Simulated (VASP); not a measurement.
Input:

```yaml
crystal:
  lattice:
    - [1.48676, -2.57515, 0.00000]
    - [1.48676, 2.57515, 0.00000]
    - [0.00000, 0.00000, 3.27064]
  atoms:
    - { symbol: Al, position: [0.00000, 0.00000, 0.00000] }
    - { symbol: B, position: [0.33333, 0.66667, 0.50000] }
    - { symbol: B, position: [0.66667, 0.33333, 0.50000] }
```

Method: r2SCAN meta-GGA, VASP's PBE PAW potentials (set 64) (plane waves; VASP). Settings: 600 eV cut-off, 12×12×10 Γ-centred mesh, first-order Methfessel-Paxton smearing of 0.10 eV, potentials Al B.

Problem. Give the stress tensor in GPa (positive for a compressed cell).

Solution. 
```
 4.88   0.00   0.00
 0.00   4.88   0.00
 0.00   0.00  -1.61
```
The pressure is its mean diagonal, 2.72 GPa.

The compound is AlB2 in the AlB2 type structure. This cell was strained or had an atom moved on purpose. The electron count is odd and the run is not spin-polarised, which forces a metal.
